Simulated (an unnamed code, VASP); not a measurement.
# Two plane-wave programs on LuN3

```
Lu N
1.0
     3.55707    0.00000    0.00000
     0.00000    3.55707    0.00000
     0.00000    0.00000    3.55707
Lu N
1 3
Direct
  0.00000 0.00000 0.00000
  0.00000 0.50000 0.50000
  0.50000 0.00000 0.50000
  0.50000 0.50000 0.00000
```

The cell was built by a generator and needn't be a form met in nature.

Alike in both runs: task single point; functional r2SCAN; k mesh 9 × 9 × 9; no spin polarisation.

```csv
,VASP,unnamed code
version,VASP 6.6.1,unnamed code
potentials or method,"VASP PAW PBE potentials, release 64 (Lu, N)",PAW plane waves
plane-wave cutoff (eV),520,500
occupations,"fermi-dirac, width 0.1 eV",fermi-dirac
valence electrons in the cell,40,40
```

The unnamed code gave:

| Property | Result |
| --- | --- |
| pressure (GPa) | -19.0 |

Task: Which values does VASP return?

Result: Pressure (GPa): -18.4.

Caveats: so large a pressure means that the cell lies far from this level's equilibrium, or that cutoff or potentials fall short (VASP); the potentials were made for another functional, which shifts forces and pressure (VASP). Spin-orbit coupling is left out, which matters for the levels of Lu.
